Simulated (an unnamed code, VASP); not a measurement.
# Cross-check of ZrSeS (1T-ZrSSe bilayer, like faces together) between VASP and the unnamed code, part 2 of 2

Wanted: the spread between two codes on one cell, functional and k mesh. Of the first pair: The structure shown is the start of the unnamed-code relaxation below; VASP solves that cell, so the two are compared at the walk's first step.

VASP 6.6.1 and the unnamed code.

So far: The starting structure; the unnamed code: relaxation, PBE with D3(BJ).

## 3. VASP: single point, PBE with D3(BJ), start cell, pair 1

Level of this step: PBE with D3(BJ); plane waves and PAW (Se, Zr_sv, S) (VASP).

The same cell, functional, mesh and smearing now go to VASP, with its own data sets.

Lines of VASP's logs that name or quote its potential files are left out.

INCAR reads:

```
SYSTEM = ZrSeS
PREC = Accurate
ENCUT = 400
EDIFF = 1E-06
NELM = 120
ISMEAR = -1
SIGMA = 0.05
LREAL = .FALSE.
ALGO = Normal
GGA = PE
IVDW = 12
NBANDS = 30
LASPH = .TRUE.
LORBIT = 11
LWAVE = .FALSE.
LCHARG = .FALSE.
ISIF = 2
LDIPOL = .TRUE.
IDIPOL = 3
DIPOL = 0.5 0.5 0.5
LVHAR = .TRUE.
GGA_COMPAT = .FALSE.
EFERMI = MIDGAP
NELMDL = -8
KPAR = 2
```

POSCAR reads:

```
ZrSeS
1.0
    3.7400000000      0.0000000000      0.0000000000
   -1.8700000000      3.2389350000      0.0000000000
    0.0000000000      0.0000000000     50.2045160000
Se Zr S
2 2 2
Direct
    0.6666666667      0.3333333333      0.4043460951
    0.0000000000      0.0000000000      0.5956539049
    0.0000000000      0.0000000000      0.4396951262
    0.3333333333      0.6666666667      0.5603048738
    0.3333333333      0.6666666667      0.4701222097
    0.6666666667      0.3333333333      0.5298777903
```

KPOINTS reads:

```
Automatic mesh
0
Gamma
12 12 1
0 0 0
```

PAW data sets: Se, Zr_sv and S (PBE family, release 64).

Launch:

```sh
mpirun -np 2 vasp_std
```

Numbers of over 12 decimals in the logs are rounded to 6 here.

The log of the run:

```text
[banner, memory and clock lines left out]
running    2 mpi-ranks, on    1 nodes
 distrk:  each k-point on    1 cores,    2 groups
 distr:  one band on    1 cores,    1 groups

 POSCAR found type information on POSCAR SeZrS
 POSCAR found :  3 types and       6 ions
 LDA part: xc-table for (Slater+PW92), standard interpolation
|                                                                             |
|           W    W    AA    RRRRR   N    N  II  N    N   GGGG   !!!           |
|           W    W   A  A   R    R  NN   N  II  NN   N  G    G  !!!           |
|           W    W  A    A  R    R  N N  N  II  N N  N  G       !!!           |
|           W WW W  AAAAAA  RRRRR   N  N N  II  N  N N  G  GGG   !            |
|           WW  WW  A    A  R   R   N   NN  II  N   NN  G    G                |
|           W    W  A    A  R    R  N    N  II  N    N   GGGG   !!!           |
|                                                                             |
|     One of the lattice vectors is very long (>50 A), but AMIN is rather     |
|     large. This can spoil convergence since charge sloshing might occur     |
|     along the long lattice vector. If problems with convergence are         |
|     observed, try to decrease AMIN to a smaller value (e.g. 0.01).          |
|     Note: This warning only applies if the self-consistency cycle is        |
|     used.                                                                   |
|                                                                             |

 POSCAR, INCAR and KPOINTS ok, starting setup
 FFT: planning ... GRIDC
 FFT: planning ... GRID_SOFT
 FFT: planning ... GRID
 WAVECAR not read
 entering main loop
       N       E                     dE             d eps       ncg     rms          rms(c)
DAV:   1     0.405364342016E+03    0.40536E+03   -0.17165E+04  1420   0.971E+02
DAV:   2     0.113867149910E+02   -0.39398E+03   -0.38597E+03  1646   0.260E+02
DAV:   3    -0.407554893075E+02   -0.52142E+02   -0.51785E+02  1530   0.913E+01
DAV:   4    -0.447432699283E+02   -0.39878E+01   -0.39767E+01  1886   0.215E+01
DAV:   5    -0.448572500905E+02   -0.11398E+00   -0.11387E+00  1618   0.359E+00
DAV:   6    -0.448601535086E+02   -0.29034E-02   -0.29031E-02  1726   0.609E-01
DAV:   7    -0.448602527709E+02   -0.99262E-04   -0.99258E-04  1766   0.105E-01
DAV:   8    -0.448602578943E+02   -0.51234E-05   -0.51234E-05  1710   0.226E-02    0.173E+01
DAV:   9    -0.407810308601E+02    0.40792E+01   -0.16963E+01  1248   0.173E+01    0.854E+00
DAV:  10    -0.406535187317E+02    0.12751E+00   -0.18681E+00  1588   0.581E+00    0.342E+00
DAV:  11    -0.406549288618E+02   -0.14101E-02   -0.28057E-01  1480   0.257E+00    0.134E+00
DAV:  12    -0.406561910799E+02   -0.12622E-02   -0.40874E-02  1388   0.109E+00    0.508E-01
DAV:  13    -0.406553906720E+02    0.80041E-03   -0.42967E-03  1718   0.371E-01    0.248E-01
DAV:  14    -0.406550685118E+02    0.32216E-03   -0.12646E-03  1340   0.192E-01    0.887E-02
[...]
DAV:  21    -0.406552301923E+02   -0.44125E-04   -0.27371E-06  1038   0.525E-03    0.141E-03
DAV:  22    -0.406552626384E+02   -0.32446E-04   -0.13088E-06   876   0.313E-03    0.155E-03
DAV:  23    -0.406552770400E+02   -0.14402E-04   -0.15524E-07   680   0.158E-03    0.735E-04
DAV:  24    -0.406552975969E+02   -0.20557E-04   -0.80603E-07   786   0.181E-03    0.424E-04
DAV:  25    -0.406553037756E+02   -0.61787E-05   -0.14523E-07   674   0.110E-03    0.378E-04
DAV:  26    -0.406553078358E+02   -0.40602E-05   -0.13281E-07   676   0.858E-04    0.190E-04
DAV:  27    -0.406553089321E+02   -0.10963E-05   -0.33572E-08   570   0.499E-04    0.146E-04
DAV:  28    -0.406553096242E+02   -0.69209E-06   -0.18896E-08   570   0.358E-04
   1 F= -.42405009E+02 E0= -.42404341E+02  d E =-.133636E-02
```

OUTCAR, selected parts (step 3):

```text
ion  position               nearest neighbor table
   1  0.667  0.333  0.404-   3 2.80   3 2.80   3 2.80
   2  0.000  0.000  0.596-   4 2.80   4 2.80   4 2.80
   3  0.000  0.000  0.440-   5 2.64   5 2.64   5 2.64   1 2.80   1 2.80   1 2.80
   4  0.333  0.667  0.560-   6 2.64   6 2.64   6 2.64   2 2.80   2 2.80   2 2.80
   5  0.333  0.667  0.470-   3 2.64   3 2.64   3 2.64
   6  0.667  0.333  0.530-   4 2.64   4 2.64   4 2.64

  LATTYP: Found a hexagonal cell.
 ALAT       =     3.7400000000
 C/A-ratio  =    13.4236673797

 Subroutine GETGRP returns: Found  6 space group operations
 (whereof  6 operations were pure point group operations)

The static configuration has the point symmetry C_3v.

 Found     19 irreducible k-points:

   k-points           NKPTS =     19   k-points in BZ     NKDIM =     19   number of bands    NBANDS=     30

   dimension x,y,z NGX =    24 NGY =   24 NGZ =  336
   dimension x,y,z NGXF=    48 NGYF=   48 NGZF=  672

   ENCUT  =  400.0 eV  29.40 Ry    5.42 a.u.   6.10  6.10 81.87*2*pi/ulx,y,z

   NELECT =      48.0000    total number of electrons

 k-points in reciprocal lattice and weights: Automatic mesh
   0.00000000  0.00000000  0.00000000       0.007
   0.08333333 -0.00000000  0.00000000       0.042
   0.16666667  0.00000000  0.00000000       0.042
   0.25000000  0.00000000  0.00000000       0.042
   0.33333333  0.00000000  0.00000000       0.042
   0.41666667 -0.00000000  0.00000000       0.042
   0.50000000  0.00000000  0.00000000       0.021
   0.08333333  0.08333333  0.00000000       0.042
   0.16666667  0.08333333  0.00000000       0.083
[...]
0.33333333  0.25000000  0.00000000       0.083
   0.33333333  0.33333333  0.00000000       0.014

 dipolmoment           0.000000      0.000000     -0.001738 electrons x Angstroem

 average (electrostatic) potential at core
       1 -60.6503       2 -60.6747       3 -87.8842       4 -87.9104       5 -94.2128
       6 -94.2248

 E-fermi :  -3.0746

 k-point     1 :       0.0000    0.0000    0.0000
  band No.  band energies     occupation
    ...
     20      -4.2093      2.00000
     21      -3.2614      1.95338
     22      -3.2614      1.95338
     23      -3.2020      1.85485
     24      -3.2020      1.85485
     25      -2.0627      0.00000
     26      -2.0627      0.00000
     27      -2.0378      0.00000
     28      -2.0378      0.00000
     29      -1.7773      0.00000
    ...

 k-point     2 :       0.0833   -0.0000    0.0000
  band No.  band energies     occupation
    ...
     20      -4.1863      2.00000
     21      -3.7417      2.00000
     22      -3.7105      1.99999
     23      -3.4681      1.99924
     24      -3.4059      1.99735
     25      -2.0434      0.00000
     26      -2.0128      0.00000
     27      -1.8369      0.00000
     28      -1.8055      0.00000
     29      -1.6276      0.00000
    ...

 k-point     3 :       0.1667    0.0000    0.0000
  band No.  band energies     occupation
    ...
     20      -4.7061      2.00000
     21      -4.3300      2.00000
     22      -4.0060      2.00000
     23      -3.8077      2.00000
     24      -3.7483      2.00000
     25      -2.2054      0.00000
     26      -2.1734      0.00000
     27      -1.4342      0.00000
     28      -1.3996      0.00000
     29      -1.3225      0.00000
    ...

 Edisp (eV)   -1.74970

  Total      -5.80131    -5.80131    -9.49013     0.00000     0.00000     0.00000
  in kB     -15.28340   -15.28340   -25.00150     0.00000     0.00000     0.00000
  external pressure =      -18.52 kB  Pullay stress =        0.00 kB

  energy-cutoff  :      400.00
  volume of cell :      608.16
      direct lattice vectors                 reciprocal lattice vectors
     3.740000000  0.000000000  0.000000000     0.267379679  0.154371730  0.000000000
    -1.870000000  3.238935000  0.000000000     0.000000000  0.308743460  0.000000000
     0.000000000  0.000000000 50.204516000     0.000000000  0.000000000  0.019918527

 POSITION                                       TOTAL-FORCE (eV/Angst)
 -----------------------------------------------------------------------------------
      1.87000      1.07964     20.30000        -0.000000      0.000000      1.373494
      0.00000      0.00000     29.90452         0.000000      0.000000     -1.377397
      0.00000      0.00000     22.07468         0.000000      0.000000      0.052096
     -0.00000      2.15929     28.12984         0.000000      0.000000     -0.050941
     -0.00000      2.15929     23.60226         0.000000     -0.000000     -1.369206
      1.87000      1.07964     26.60226         0.000000      0.000000      1.371954
 -----------------------------------------------------------------------------------
    total drift:                                0.000000      0.000000      0.000041

  FREE ENERGIE OF THE ION-ELECTRON SYSTEM (eV)
  ---------------------------------------------------
  free  energy   TOTEN  =       -42.4050093559 eV

  energy  without entropy=      -42.4036729992  energy(sigma->0) =      -42.40434118

 vacuum level on the upper side and lower side of the slab         2.466         2.492

 total charge
# of ion       s       p       d       tot
------------------------------------------
    1        1.469   2.333   0.023   3.824
    2        1.469   2.333   0.023   3.825
    3        2.160   5.999   1.373   9.532
    4        2.160   5.999   1.372   9.531
    5        1.348   2.362   0.000   3.710
    6        1.348   2.362   0.000   3.710
--------------------------------------------------
tot          9.953  21.388   2.791  34.131

[... 3 further parts left out ...]
```

## 4. Side by side

Known differences besides the potentials themselves: the unnamed code cuts the interaction across the vacuum, VASP repeats the sheet with a dipole correction (LDIPOL); the data sets hold 68 valence electrons in the unnamed code (on its default PAW (the set named soft_2) files) and 48 in VASP; the cutoff is 420 eV in the unnamed code and 400 eV in VASP. Total energies have different zeros and are not compared.

Forces (eV/Å; atoms numbered as in POSCAR):

| atom | unnamed code x, y, z | VASP x, y, z |
| --- | --- | --- |
| Se1 | 0.000, 0.000, 1.386 | 0.000, 0.000, 1.373 |
| Se2 | 0.000, 0.000, -1.390 | 0.000, 0.000, -1.377 |
| Zr3 | 0.000, 0.000, 0.048 | 0.000, 0.000, 0.052 |
| Zr4 | 0.000, 0.000, -0.047 | 0.000, 0.000, -0.051 |
| S5 | 0.000, 0.000, -1.377 | 0.000, 0.000, -1.369 |
| S6 | 0.000, 0.000, 1.380 | 0.000, 0.000, 1.372 |

The forces differ by 5.1 meV/Å r.m.s., which is 0.8 % of the r.m.s. force of 0.647 eV/Å (both taken over all components). Where the cell holds vacuum, a pressure given here is an average over it and none of the material.

## 5. The unnamed code: relaxation, PBE with D3(BJ)

This run makes the geometry at which the two programs are then compared.

The structure compared here is the end of the unnamed-code relaxation.

This is the run of step 2 again, met here at its other cell.

## 6. VASP: single point, PBE with D3(BJ), relaxed cell, pair 2

The same cell, functional, mesh and smearing now go to VASP, with its own data sets.

INCAR is that of step 3.

POSCAR reads:

```
ZrSeS
1.0
    3.6964157321      0.0000000000      0.0000000000
   -1.8482078660      3.2011899269      0.0000000000
    0.0000000000      0.0000000000     50.2045155578
Se Zr S
2 2 2
Direct
    0.6666666667      0.3333333333      0.4103933307
    0.0000000000      0.0000000000      0.5895965673
    0.0000000000      0.0000000000      0.4432443405
    0.3333333333      0.6666666667      0.5567468462
    0.3333333333      0.6666666667      0.4711050326
    0.6666666667      0.3333333333      0.5289138827
```

KPOINTS is that of step 3.

Launch:

```sh
mpirun -np 2 vasp_std
```

The log of the run:

```text
[banner, memory and clock lines left out]
running    2 mpi-ranks, on    1 nodes
[...]
LDA part: xc-table for (Slater+PW92), standard interpolation
 [... a notice as in an earlier step ...]

 POSCAR, INCAR and KPOINTS ok, starting setup
[...]
entering main loop
       N       E                     dE             d eps       ncg     rms          rms(c)
DAV:   1     0.420961284190E+03    0.42096E+03   -0.17205E+04  1412   0.973E+02
DAV:   2     0.145286117299E+02   -0.40643E+03   -0.39874E+03  1620   0.263E+02
DAV:   3    -0.402864093166E+02   -0.54815E+02   -0.54263E+02  1572   0.944E+01
DAV:   4    -0.445174303063E+02   -0.42310E+01   -0.42164E+01  1914   0.224E+01
[...]
DAV:  27    -0.409661824268E+02   -0.10103E-05   -0.26883E-08   576   0.500E-04    0.992E-05
DAV:  28    -0.409661835245E+02   -0.10977E-05   -0.39458E-08   654   0.410E-04    0.125E-04
DAV:  29    -0.409661837122E+02   -0.18769E-06   -0.99174E-09   570   0.245E-04
   1 F= -.42846971E+02 E0= -.42846888E+02  d E =-.165041E-03
```

OUTCAR, selected parts (step 6):

```text
 Edisp (eV)   -1.88079

  Total      -0.01532    -0.01532    -0.00109    -0.00000     0.00000     0.00000
  in kB      -0.04130    -0.04130    -0.00295    -0.00000     0.00000     0.00000
  external pressure =       -0.03 kB  Pullay stress =        0.00 kB

 POSITION                                       TOTAL-FORCE (eV/Angst)
 -----------------------------------------------------------------------------------
      1.84821      1.06706     20.60360         0.000000     -0.000000     -0.018402
      0.00000      0.00000     29.60041         0.000000     -0.000000      0.018499
      0.00000      0.00000     22.25287        -0.000000      0.000000      0.007713
     -0.00000      2.13413     27.95121        -0.000000      0.000000     -0.007233
     -0.00000      2.13413     23.65160        -0.000000      0.000000      0.012914
      1.84821      1.06706     26.55387         0.000000     -0.000000     -0.013491
 -----------------------------------------------------------------------------------
    total drift:                                0.000000      0.000000      0.000260

  FREE ENERGIE OF THE ION-ELECTRON SYSTEM (eV)
  ---------------------------------------------------
  free  energy   TOTEN  =       -42.8469705157 eV

  energy  without entropy=      -42.8468054746  energy(sigma->0) =      -42.84688800

[... 1 part as in an earlier step ...]

[... 2 further parts left out ...]
[key lines of the parts left out:]
E-fermi :  -2.9960
```

## 7. Comparison

What differs besides the data sets and the points named for the pairs above, as far as they apply: the data sets hold 68 valence electrons in the unnamed code (on its default PAW (the set named soft_2) files) and 48 in VASP. Total energies have different zeros and are not compared.

The two programs side by side:

| quantity | unnamed code | VASP | difference |
| --- | --- | --- | --- |
| gap on the k mesh (eV) | 0.563 | 0.560 | +0.002 |

The largest component of a force difference here is 18 meV/Å. A gap on the mesh is an upper bound, since the band edges may lie between its points. Where the cell holds vacuum, a pressure given here is an average over it and none of the material.

## 8. Outcome

```yaml
r_m_s_force_difference_single_point_pbe_with_d3_bj_start_cell_pair_1: 0.79 % of the r.m.s. force
difference_in_gap_on_the_k_mesh_single_point_pbe_with_d3_bj_relaxed_cell_pair_2: 0.0024 eV
r_m_s_force_difference_single_point_pbe_with_d3_bj_relaxed_cell_pair_2: 7.4 meV/Å
```

In words: The r.m.s. force difference is 7.4 meV/Å (single point, PBE with D3(BJ), relaxed cell, pair 2), within the 12 meV/Å picked in this series as the mark of a large difference. The data sets hold unlike numbers of valence electrons (68 in the unnamed code and 48 in VASP), so part of the differences may come from the potentials. How closely two codes agree says nothing of how well the functional describes the real material.

[Lines on the potential files, build, host, timing and source positions are cut from VASP's logs without a mark.]

[Logs are printed without paths, hosts, clocks, repeated set-up lines and the standing remarks that a program may print on its own settings, such as how far it seeks lower states.]

[Hosts, paths, dates, database ids (printed as entryN), source tags and the programs' standing remarks are cut or masked in the printed files.]

[VASP runs that did not converge can be left out without a line of their own.]
